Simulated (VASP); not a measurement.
Output of a VASP run:

File OUTCAR:
```
 ion  position               nearest neighbor table
   1  0.333  0.667  0.250-  18 3.06  18 3.06  18 3.06  16 3.06  16 3.06  16 3.06
   2  0.667  0.333  0.750-  17 3.06  17 3.06  17 3.06  15 3.06  15 3.06  15 3.06
   3  0.000  0.000  0.417-   7 3.06  14 3.06   7 3.06  14 3.06   7 3.06  14 3.06
   4  0.000  0.000  0.583-   8 3.06  13 3.06  13 3.06   8 3.06  13 3.06   8 3.06
   5  0.000  0.000  0.083-   9 3.06   9 3.06   9 3.06  12 3.07  12 3.07  12 3.07
   6  0.000  0.000  0.917-  10 3.06  10 3.06  10 3.06  11 3.07  11 3.07  11 3.07
   7  0.667  0.333  0.377-   3 3.06   3 3.06   3 3.06
   8  0.333  0.667  0.623-   4 3.06   4 3.06   4 3.06
   9  0.333  0.667  0.123-   5 3.06   5 3.06   5 3.06
  10  0.667  0.333  0.877-   6 3.06   6 3.06   6 3.06
  11  0.333  0.667  0.956-   6 3.07   6 3.07   6 3.07
  12  0.667  0.333  0.044-   5 3.07   5 3.07   5 3.07
  13  0.667  0.333  0.544-   4 3.06   4 3.06   4 3.06
  14  0.333  0.667  0.456-   3 3.06   3 3.06   3 3.06
  15  0.333  0.667  0.790-   2 3.06   2 3.06   2 3.06
  16  0.667  0.333  0.210-   1 3.06   1 3.06   1 3.06
  17  0.000  0.000  0.710-   2 3.06   2 3.06   2 3.06
  18  0.000  0.000  0.290-   1 3.06   1 3.06   1 3.06
  LATTYP: Found a hexagonal cell.
 ALAT       =     4.3562680000
 C/A-ratio  =    10.1113572443
 Subroutine PRICEL returns:
 Original cell was already a primitive cell.
 Subroutine GETGRP returns: Found 12 space group operations
The static configuration has the point symmetry D_3d.
The dynamic configuration has the point symmetry D_3d.
 Subroutine INISYM returns: Found 12 space group operations
 Subroutine IBZKPT returns following result:
 Found     65 irreducible k-points:

 Following reciprocal coordinates:
            Coordinates               Weight
  0.000000  0.000000  0.000000      1.000000
  0.125000  0.000000  0.000000      6.000000
  0.250000  0.000000  0.000000      6.000000
  0.375000  0.000000  0.000000      6.000000
  0.500000  0.000000  0.000000      3.000000
  0.125000  0.125000  0.000000      6.000000
  0.250000  0.125000  0.000000     12.000000
  0.375000  0.125000  0.000000     12.000000
  0.250000  0.250000  0.000000      6.000000
  0.375000  0.250000  0.000000      6.000000
  0.000000  0.000000  0.125000      2.000000
  0.125000  0.000000  0.125000      6.000000
  0.000000  0.125000  0.125000      6.000000
  0.250000  0.000000  0.125000      6.000000
  0.000000  0.250000  0.125000      6.000000
  0.375000  0.000000  0.125000      6.000000
  0.000000  0.375000  0.125000      6.000000
  0.500000  0.000000  0.125000      6.000000
  0.125000  0.125000  0.125000     12.000000
  0.250000  0.125000  0.125000     12.000000
 -0.125000  0.375000  0.125000     12.000000
  0.375000  0.125000  0.125000     12.000000
 -0.125000  0.500000  0.125000     12.000000
  0.250000  0.250000  0.125000     12.000000
  0.375000  0.250000  0.125000     12.000000
  0.000000  0.000000  0.250000      2.000000
  0.125000  0.000000  0.250000      6.000000
  0.000000  0.125000  0.250000      6.000000
  0.250000  0.000000  0.250000      6.000000
  0.000000  0.250000  0.250000      6.000000
  0.375000  0.000000  0.250000      6.000000
  0.000000  0.375000  0.250000      6.000000
  0.500000  0.000000  0.250000      6.000000
  0.125000  0.125000  0.250000     12.000000
  0.250000  0.125000  0.250000     12.000000
 -0.125000  0.375000  0.250000     12.000000
  0.375000  0.125000  0.250000     12.000000
 -0.125000  0.500000  0.250000     12.000000
  0.250000  0.250000  0.250000     12.000000
  0.375000  0.250000  0.250000     12.000000
   k-points           NKPTS =     65   k-points in BZ     NKDIM =     65   number of bands    NBANDS=     93
   number of dos      NEDOS =    301   number of ions     NIONS =     18
   total plane-waves  NPLWV = 120960
   dimension x,y,z NGX =    24 NGY =   24 NGZ =  210
   dimension x,y,z NGXF=    48 NGYF=   48 NGZF=  420
   ions per type =               6  12
   PREC   = accura    normal or accurate (medium, high low for compatibility)
...
```

### OSZICAR
```
       N       E                     dE             d eps       ncg     rms          rms(c)
DAV:   1     0.702497188069E+03    0.70250E+03   -0.40249E+04 12474   0.686E+02
DAV:   2     0.713215550382E+01   -0.69537E+03   -0.67582E+03 14883   0.197E+02
DAV:   3    -0.416780504637E+02   -0.48810E+02   -0.48496E+02 13372   0.532E+01
DAV:   4    -0.427707550151E+02   -0.10927E+01   -0.10915E+01 14295   0.870E+00
DAV:   5    -0.427871561184E+02   -0.16401E-01   -0.16396E-01 13562   0.105E+00    0.137E+01
DAV:   6    -0.399564582899E+02    0.28307E+01   -0.78109E+00 12562   0.125E+01    0.867E+00
DAV:   7    -0.399010284821E+02    0.55430E-01   -0.18335E+00 13083   0.400E+00    0.337E+00
DAV:   8    -0.398840311052E+02    0.16997E-01   -0.16157E-01 13215   0.152E+00    0.127E+00
DAV:   9    -0.398841705875E+02   -0.13948E-03   -0.92601E-03 13346   0.279E-01    0.262E-01
DAV:  10    -0.398837575948E+02    0.41299E-03   -0.21761E-03 13204   0.192E-01    0.597E-02
DAV:  11    -0.398838040003E+02   -0.46405E-04   -0.27783E-04  9703   0.552E-02
   1 F= -.39883804E+02 E0= -.39883804E+02  d E =-.210569E-21
```

OUTCAR:
```
------------------------ aborting loop because EDIFF is reached ----------------------------------------
  FORCE on cell =-STRESS in cart. coord.  units (eV):
  Direction    XX          YY          ZZ          XY          YZ          ZX
  --------------------------------------------------------------------------------------
  Total      -80.8799479    -80.8799584    -80.1062714      0.0000000     -0.0000000      0.0000000
  in kB     -179.0059887   -179.0060120   -177.2936640      0.0000000     -0.0000000      0.0000000
  external PRESSURE =    -178.4352216 kB  Pullay stress =       0.0000000 kB
  volume of cell :      723.91
      direct lattice vectors                 reciprocal lattice vectors
     4.356268000  0.000000000  0.000000000     0.229554288  0.132533221  0.000000000
    -2.178134000  3.772639000  0.000000000     0.000000000  0.265066443  0.000000000
     0.000000000  0.000000000 44.047782000     0.000000000  0.000000000  0.022702619
  FREE ENERGIE OF THE ION-ELECTRON SYSTEM (eV)
  ---------------------------------------------------
  free  energy   TOTEN  =       -39.8838040003 eV

  energy  without entropy=      -39.8838040003  energy(sigma->0) =      -39.88380400
```
(Selected blocks of OUTCAR.)

### POSCAR
```
CdI2
1
    4.3562680000     0.0000000000     0.0000000000
   -2.1781340000     3.7726390000     0.0000000000
    0.0000000000     0.0000000000    44.0477820000
Cd I
6 12
Direct
  0.3333330000   0.6666670000   0.2500000000
  0.6666670000   0.3333330000   0.7500000000
  0.0000000000   0.0000000000   0.4167000000
  0.0000000000   0.0000000000   0.5833000000
  0.0000000000   0.0000000000   0.0834000000
  0.0000000000   0.0000000000   0.9166000000
  0.6666670000   0.3333330000   0.3771000000
  0.3333330000   0.6666670000   0.6229000000
  0.3333330000   0.6666670000   0.1231000000
  0.6666670000   0.3333330000   0.8769000000
  0.3333330000   0.6666670000   0.9564000000
  0.6666670000   0.3333330000   0.0436000000
  0.6666670000   0.3333330000   0.5437000000
  0.3333330000   0.6666670000   0.4563000000
  0.3333330000   0.6666670000   0.7897000000
  0.6666670000   0.3333330000   0.2103000000
  0.0000000000   0.0000000000   0.7104000000
  0.0000000000   0.0000000000   0.2896000000
```

Task: Write an INCAR and KPOINTS that could have produced this output.

Result: Several could match; the one computed here: the input of the run itself, LDA (Ceperley-Alder, Perdew-Zunger), plane waves, VASP's LDA PAW potentials (set 64).

**INCAR**
```
ALGO=Normal
EDIFF=1E-04
ENCUT=210
ISIF=2
ISMEAR=0
LASPH=.True.
LCHARG=.False.
LMAXMIX=4
LREAL=Auto
LWAVE=.False.
NELM=100
PREC=Accurate
SIGMA=0.02
SYSTEM=CdI2
```

File KPOINTS:
```
K-points
0
G
  8 8 8
```

POTCAR, in this order: Cd I (LDA.64 set). Program: vasp_std.

At this cut-off the stress carries a Pulay error, which pulls relaxed volumes low.

The structure comes from a computed database's CdI2 entry; how it stands against other phases isn't given here. The cell was not relaxed at this level. The run is one of a series of settings (EDIFF = 1E-04, ENCUT = 210, GGA removed, KPOINTS 8×8×8 Γ-centred mesh, POTCAR Cd I (LDA.64 set) against the base run), some of them coarse on purpose.
